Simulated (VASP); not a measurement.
# NbW (Fm-3m) in VASP: further runs

Aim: see how the results for NbW move with the level of theory and the settings. Levels: PBE-based screened hybrid, PBE, RPBE, revPBE. Tasks: single point.

Program: VASP 6.6.1. These are calculated values, not measurements. Logs are shortened: lines on timing, memory, paths and dates and some standing lists are left out, and cuts for length are marked.

## (1) The cell of the first run

It takes space group Fm-3m (No. 225, cubic). The conventional cell has a = 5.359 Å, b = 5.359 Å, c = 5.359 Å, α = 90.00°, β = 90.00°, γ = 90.00°. Within 3.5 Å of Nb (site symmetry m-3m) lie 6 W at 2.68 Å. W (site symmetry m-3m) has 6 Nb at 2.68 Å within 3.5 Å.

## (2) Single point, PBE-based screened hybrid

Input file POSCAR:

```
NbW
1.0
    0.0000000000      2.6793400000      2.6793400000
    2.6793400000      0.0000000000      2.6793400000
    2.6793400000      2.6793400000      0.0000000000
Nb W
1 1
Direct
    0.0000000000      0.0000000000      0.0000000000
    0.5000000000      0.5000000000      0.5000000000
```

Input file INCAR.step1:

```
SYSTEM = NbW
  PREC = Accurate
  ENCUT = 400
  EDIFF = 1E-5
  ISMEAR = -1
  SIGMA = 0.05
  LREAL = .FALSE.
  LASPH = .TRUE.
  NELM = 120
  ALGO = Normal
  ISIF = 2
  LWAVE = .TRUE.
  LCHARG = .FALSE.
  GGA = PE
  NBANDS = 20
  GGA_COMPAT = .FALSE.
```

Input file INCAR.step2:

```
SYSTEM = NbW
  PREC = Accurate
  ENCUT = 400
  EDIFF = 1E-6
  ISMEAR = -1
  SIGMA = 0.05
  LREAL = .FALSE.
  LASPH = .TRUE.
  NELM = 120
  ALGO = Normal
  ISIF = 2
  LWAVE = .FALSE.
  LCHARG = .FALSE.
  GGA = PE
  LHFCALC = .TRUE.
  AEXX = 0.25
  HFSCREEN = 0.3
  PRECFOCK = Normal
  ISTART = 1
  NBANDS = 20
  GGA_COMPAT = .FALSE.
```

Input file KPOINTS:

```
Automatic mesh
0
G
  5 5 5
  0 0 0
```

Potentials or basis: VASP PAW PBE potentials, release 64 (Nb_sv, W_sv).

Run with:

```
cat potpaw_PBE.64/Nb_sv/POTCAR potpaw_PBE.64/W_sv/POTCAR > POTCAR
cp INCAR.step1 INCAR
mpirun -np 1 vasp_std > vasp.out
cp INCAR.step2 INCAR
mpirun -np 1 vasp_std > vasp.out
```

OUTCAR:

```text
SYSTEM = NbW
   PREC = Accurate
   ENCUT = 400
   EDIFF = 1E-6
   ISMEAR = -1
   LREAL = .FALSE.
   LASPH = .TRUE.
   NELM = 120
   ISIF = 2
   GGA = PE
   LHFCALC = .TRUE.
   AEXX = 0.25
   HFSCREEN = 0.3
   PRECFOCK = Normal
   ISTART = 1

 ion  position               nearest neighbor table
   1  0.000  0.000  0.000-   2 2.68   2 2.68   2 2.68   2 2.68   2 2.68   2 2.68
   2  0.500  0.500  0.500-   1 2.68   1 2.68   1 2.68   1 2.68   1 2.68   1 2.68

  LATTYP: Found a face centered cubic cell.
 ALAT       =     5.3586800000

  Lattice vectors:

 A1 = (   0.0000000000,   2.6793400000,   2.6793400000)
 A2 = (   2.6793400000,   0.0000000000,   2.6793400000)
 A3 = (   2.6793400000,   2.6793400000,   0.0000000000)

Analysis of symmetry for initial positions (statically):
=====================================================================
 Subroutine PRICEL returns:
 Original cell was already a primitive cell.

 Routine SETGRP: Setting up the symmetry group for a
 face centered cubic supercell.

 Subroutine GETGRP returns: Found 48 space group operations
 (whereof 48 operations were pure point group operations)
 out of a pool of 48 trial point group operations.

The static configuration has the point symmetry O_h .

Analysis of symmetry for dynamics (positions and initial velocities):
=====================================================================
 Subroutine PRICEL returns:
 Original cell was already a primitive cell.

 Routine SETGRP: Setting up the symmetry group for a
 face centered cubic supercell.

 Subroutine GETGRP returns: Found 48 space group operations
 (whereof 48 operations were pure point group operations)
 out of a pool of 48 trial point group operations.

The dynamic configuration has the point symmetry O_h .

 Subroutine INISYM returns: Found 48 space group operations
 (whereof 48 operations are pure point group operations),
 and found     1 'primitive' translations

----------------------------------------------------------------------------------------

                                     Primitive cell

  volume of cell :      38.4692

  direct lattice vectors                    reciprocal lattice vectors
     0.000000000  2.679340000  2.679340000    -0.186613121  0.186613121  0.186613121
     2.679340000  0.000000000  2.679340000     0.186613121 -0.186613121  0.186613121
     2.679340000  2.679340000  0.000000000     0.186613121  0.186613121 -0.186613121

  length of vectors
     3.789158966  3.789158966  3.789158966     0.323223407  0.323223407  0.323223407

  position of ions in fractional coordinates (direct lattice)
     0.000000000  0.000000000  0.000000000
     0.500000000  0.500000000  0.500000000

  ion indices of the primitive-cell ions
   primitive index   ion index
                 1           1
                 2           2

----------------------------------------------------------------------------------------

 KPOINTS: Automatic mesh

Automatic generation of k-mesh.
 Grid dimensions read from file:
 generate k-points for:    5    5    5

 Generating k-lattice:

  Cartesian coordinates                     Fractional coordinates (reciprocal lattice)
    -0.037322624  0.037322624  0.037322624     0.200000000  0.000000000  0.000000000
     0.037322624 -0.037322624  0.037322624     0.000000000  0.200000000  0.000000000
     0.037322624  0.037322624 -0.037322624     0.000000000  0.000000000  0.200000000

  Length of vectors
     0.064644681  0.064644681  0.064644681

  Shift w.r.t. Gamma in fractional coordinates (k-lattice)
     0.000000000  0.000000000  0.000000000

 Subroutine IBZKPT returns following result:
 ===========================================

 Found     10 irreducible k-points:

 Following reciprocal coordinates:
            Coordinates               Weight
  0.000000  0.000000  0.000000      1.000000
  0.200000  0.000000  0.000000      8.000000
  0.400000  0.000000  0.000000      8.000000
  0.200000  0.200000  0.000000      6.000000
  0.400000  0.200000  0.000000     24.000000
 -0.400000  0.200000  0.000000     24.000000
 -0.200000  0.200000  0.000000     12.000000
  0.400000  0.400000  0.000000      6.000000
 -0.400000  0.400000  0.000000     12.000000
 -0.400000  0.400000  0.200000     24.000000
   k-points           NKPTS =     10   k-points in BZ     NKDIM =    125   number of bands    NBANDS=     20
   number of dos      NEDOS =    301   number of ions     NIONS =      2
   total plane-waves  NPLWV =  21952
   dimension x,y,z NGX =    28 NGY =   28 NGZ =   28
   dimension x,y,z NGXF=    56 NGYF=   56 NGZF=   56
   ions per type =               1   1
   NGX,Y,Z   is equivalent  to a cutoff of  12.28, 12.28, 12.28 a.u.
   NGXF,Y,Z  is equivalent  to a cutoff of  24.57, 24.57, 24.57 a.u.
 SYSTEM =  NbW
   PREC   = accura    normal or accurate (medium, high low for compatibility)
   ISTART =      1    job   : 0-new  1-cont  2-samecut
   ICHARG =      0    charge: 1-file 2-atom 10-const
   ISPIN  =      1    spin polarized calculation?
   LNONCOLLINEAR =      F non collinear calculations
   LSORBIT =      F    spin-orbit coupling
   LASPH  =      T    aspherical Exc in radial PAW
   ENCUT  =  400.0 eV  29.40 Ry    5.42 a.u.   6.18  6.18  6.18*2*pi/ulx,y,z
   NELM   =    120;   NELMIN=  2; NELMDL=  0     # of ELM steps
   EDIFF  = 0.1E-05   stopping-criterion for ELM
   LREAL  =      F    real-space projection
   EDIFFG = 0.1E-04   stopping-criterion for IOM
   NSW    =      0    number of steps for IOM
   IBRION =     -1    ionic relax: 0-MD 1-quasi-New 2-CG
   NFREE  =      0    steps in history (QN), initial steepest desc. (CG)
   ISIF   =      2    stress and relaxation
   ISYM   =      3    0-nonsym 1-usesym 2-fastsym
   POTIM  = 0.5000    time-step for ionic-motion
   TEBEG  =    0.0;   TEEND  =   0.0 temperature during run
   PSTRESS=    0.0 pullay stress
   NELECT =      27.0000    total number of electrons
   NUPDOWN=      -1.0000    fix difference up-down
   EMIN   =  10.00;   EMAX   =-10.00  energy-range for DOS
   EFERMI =   0.00;   METHOD = LEGACY
   ISMEAR =    -1;   SIGMA  =   0.05  broadening in eV -4-tet -1-fermi 0-gaus
   EFERMI_NEDOS =   21; number of points for ismear=-14 and -15
   IALGO  =     38    algorithm
   IMIX   =      1    mixing-type and parameters
     AMIX     =   0.40;   BMIX     =  1.00
     AMIX_MAG =   1.60;   BMIX_MAG =  1.00
  volume/ion in A,a.u.               =      19.23       129.80
  Fermi-wavevector in a.u.,A,eV,Ry     =   1.454872  2.749310 28.798825  2.116654
  Thomas-Fermi vector in A             =   2.571973
   LORBIT       =      0    0 simple, 1 ext, 2 COOP (PROOUT), +10 PAW based schemes
   GGA     = PE    functional components
   LHFCALC =     T    Hartree Fock is set to
   PRECFOCK=normal    Normal, Fast or Accurate (Low or Medium for compatibility)
   ENCUT4O =  -1.0   cutoff for four orbital integrals eV
   NKREDX  =     1    reduce k-point grid by
   NKREDY  =     1    reduce k-point grid by
   NKREDZ  =     1    reduce k-point grid by
   AEXX    =    0.2500 exact exchange contribution
   HFSCREEN=    0.3000 screening length (either q_TF or 0.3 A-1)
   HFSCREENC=   0.3000 screening length for correlation (either q_TF or 0.3 A-1)
   ENCUTFOCK=  -1.0 apply spherical cutoff to Coloumb kernel
   IVDW    =     0    specifies the selected vdW correction
   LEPSILON=     F    determine dielectric tensor
   LRPA    =     F    only Hartree local field effects (RPA)
 non-spin polarized calculation
  energy-cutoff  :      400.00
  volume of cell :       38.47
 maximum number of plane-waves:       725
 NGX is ok and might be reduce to    28
  NGX = 20; NGY = 20; NGZ = 20

 number of electron      27.0000002 magnetization

 Free energy of the ion-electron system (eV)
  ---------------------------------------------------
  ext. energy  EPLUGINS =         0.00000000
  ---------------------------------------------------
  free energy    TOTEN  =       -23.49749856 eV

  energy without entropy =      -23.48921740  energy(sigma->0) =      -23.49335798

 E-fermi :   9.4230     XC(G=0): -10.1903

 val. band max:        9.0978384252   @ k =   0.4000   0.2000   0.0000
 cond. band min:       9.5108227514   @ k =  -0.4000   0.2000   0.0000
 fundamental gap:      0.4129843263
 Fermi energy:         9.4229765769

 k-point     1 :       0.0000    0.0000    0.0000
  band No.  band energies     occupation
      1     -68.2087      2.00000
      2     -48.9219      2.00000
      3     -30.9987      2.00000
      4     -30.9987      2.00000
      5     -30.9987      2.00000
      6     -23.5304      2.00000
[... 12 lines left out ...]
     19      17.5723      0.00000
     20      17.5723      0.00000

 k-point     2 :       0.2000    0.0000    0.0000
  band No.  band energies     occupation
      1     -68.2073      2.00000
      2     -48.9207      2.00000
      3     -31.0140      2.00000
      4     -30.9978      2.00000
      5     -30.9978      2.00000
      6     -23.6080      2.00000
[... 12 lines left out ...]
     19      14.9785      0.00000
     20      18.4686      0.00000

 k-point     3 :       0.4000    0.0000    0.0000
  band No.  band energies     occupation
      1     -68.2050      2.00000
      2     -48.9186      2.00000
      3     -31.0395      2.00000
      4     -30.9962      2.00000
      5     -30.9962      2.00000
      6     -23.7313      2.00000
[... 12 lines left out ...]
     19      12.0440      0.00000
     20      14.0771      0.00000

 k-point     4 :       0.2000    0.2000    0.0000
  band No.  band energies     occupation
      1     -68.2069      2.00000
      2     -48.9194      2.00000
      3     -31.0188      2.00000
      4     -31.0188      2.00000
      5     -31.0008      2.00000
      6     -23.6544      2.00000
[... 12 lines left out ...]
     19      17.4736      0.00000
     20      19.3908      0.00000

 k-point     5 :       0.4000    0.2000    0.0000
  band No.  band energies     occupation
      1     -68.2048      2.00000
      2     -48.9163      2.00000
      3     -31.0491      2.00000
      4     -31.0244      2.00000
      5     -31.0240      2.00000
      6     -23.6831      2.00000
[... 12 lines left out ...]
     19      14.4652      0.00000
     20      16.2234      0.00000

 k-point     6 :      -0.4000    0.2000    0.0000
  band No.  band energies     occupation
      1     -68.2040      2.00000
      2     -48.9156      2.00000
      3     -31.0672      2.00000
      4     -31.0310      2.00000
      5     -31.0068      2.00000
      6     -23.7076      2.00000
[... 12 lines left out ...]
     19      12.8161      0.00000
     20      14.5800      0.00000

 k-point     7 :      -0.2000    0.2000    0.0000
  band No.  band energies     occupation
      1     -68.2056      2.00000
      2     -48.9183      2.00000
      3     -31.0409      2.00000
      4     -31.0192      2.00000
      5     -30.9904      2.00000
      6     -23.6922      2.00000
[... 12 lines left out ...]
     19      13.9433      0.00000
     20      18.7139      0.00000

 k-point     8 :       0.4000    0.4000    0.0000
  band No.  band energies     occupation
      1     -68.2038      2.00000
      2     -48.9119      2.00000
      3     -31.1058      2.00000
      4     -31.0521      2.00000
      5     -31.0521      2.00000
      6     -23.6248      2.00000
[... 12 lines left out ...]
     19      16.3945      0.00000
     20      16.3945      0.00000

 k-point     9 :      -0.4000    0.4000    0.0000
  band No.  band energies     occupation
      1     -68.2034      2.00000
      2     -48.9115      2.00000
      3     -31.1207      2.00000
      4     -31.0527      2.00000
      5     -31.0414      2.00000
      6     -23.6095      2.00000
[... 12 lines left out ...]
     19      13.5119      0.00000
     20      14.6428      0.00000

 k-point    10 :      -0.4000    0.4000    0.2000
  band No.  band energies     occupation
      1     -68.2036      2.00000
      2     -48.9131      2.00000
      3     -31.0840      2.00000
      4     -31.0778      2.00000
      5     -31.0111      2.00000
      6     -23.6652      2.00000
[... 12 lines left out ...]
     19      14.0364      0.00000
     20      15.4297      0.00000

------------------------ aborting loop because EDIFF is reached ----------------------------------------

  FORCE on cell =-STRESS in cart. coord.  units (eV):
  Direction    XX          YY          ZZ          XY          YZ          ZX
  --------------------------------------------------------------------------------------
  -------------------------------------------------------------------------------------
  Total       -1.2463512     -1.2463512     -1.2463512      0.0000000      0.0000000      0.0000000
  in kB      -51.9083858    -51.9083858    -51.9083858      0.0000000      0.0000000      0.0000000
  external PRESSURE =     -51.9083858 kB  Pullay stress =       0.0000000 kB

 VOLUME and BASIS-vectors are now :
 -----------------------------------------------------------------------------
  energy-cutoff  :      400.00
  volume of cell :       38.47
      direct lattice vectors                 reciprocal lattice vectors
     0.000000000  2.679340000  2.679340000    -0.186613121  0.186613121  0.186613121
     2.679340000  0.000000000  2.679340000     0.186613121 -0.186613121  0.186613121
     2.679340000  2.679340000  0.000000000     0.186613121  0.186613121 -0.186613121

 POSITION                                       TOTAL-FORCE (eV/Angst)
 -----------------------------------------------------------------------------------
      0.00000      0.00000      0.00000         0.000000      0.000000     -0.000000
      2.67934      2.67934      2.67934        -0.000000     -0.000000      0.000000
 -----------------------------------------------------------------------------------
    total drift:                               -0.000001     -0.000001      0.000001

  FREE ENERGIE OF THE ION-ELECTRON SYSTEM (eV)
  ---------------------------------------------------
  free  energy   TOTEN  =       -23.4974985579 eV

  energy  without entropy=      -23.4892173982  energy(sigma->0) =      -23.49335798
```

Wall time 19 min (1 thread of Intel Xeon Platinum 8375C at 2.90GHz (Ice Lake), shared host); peak memory 0.26 GiB.

What came out:

```yaml
Free_energy: -23.4975 eV
Pressure: -5.2 GPa
```

Levels at points of the mesh, in eV from the Fermi level:
```
           k point  band 10  band 11  band 12  band 13  band 14  band 15  band 16  band 17  band 18  band 19
(0.00, 0.00, 0.00)    -4.13    -4.13    -3.41    -3.41    -3.41     5.72     5.72     5.72     7.85     8.15
```

Caveat: the k points lie up to 0.41 Å⁻¹ apart; the PAW data sets were made with another functional, which shifts forces and pressure a little; spin-orbit coupling is left out, which moves the levels of the heavy elements.

[end of part 1 of 3]
